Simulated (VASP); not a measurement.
Input:

```yaml
crystal:
  lattice:
    - [3.76095, 0.00000, 0.00000]
    - [-1.88048, 3.25708, 0.00000]
    - [0.00000, 0.00000, 6.10626]
  atoms:
    - { symbol: La, position: [0.32745, 0.66718, 0.24972] }
    - { symbol: La, position: [0.67255, 0.33282, 0.75028] }
```

Calculation: PBE GGA, VASP's PBE PAW potentials (set 64) (plane waves; VASP 6.6.1). Settings: 300 eV cut-off, 7×7×4 Γ-centred mesh, Fermi-Dirac smearing of 0.14 eV, potentials La.

Q: What does the run give for the energy per atom (σ→0), band gap (on the k-mesh) with the smallest direct gap where there is one?

A: 
```
Property                                                    Result
------------------------  ----------------------------------------
band gap (on the k-mesh)  none (metal, semimetal or under 0.01 eV)
energy per atom (σ→0)                               -4.844 eV/atom
```

The absolute energy has meaning only against runs of the same code, potentials and settings.

The structure was generated: La was put into an ordered model structure, which need not be its known phase. The cell was not relaxed at this level, atoms are displaced from their ideal sites.
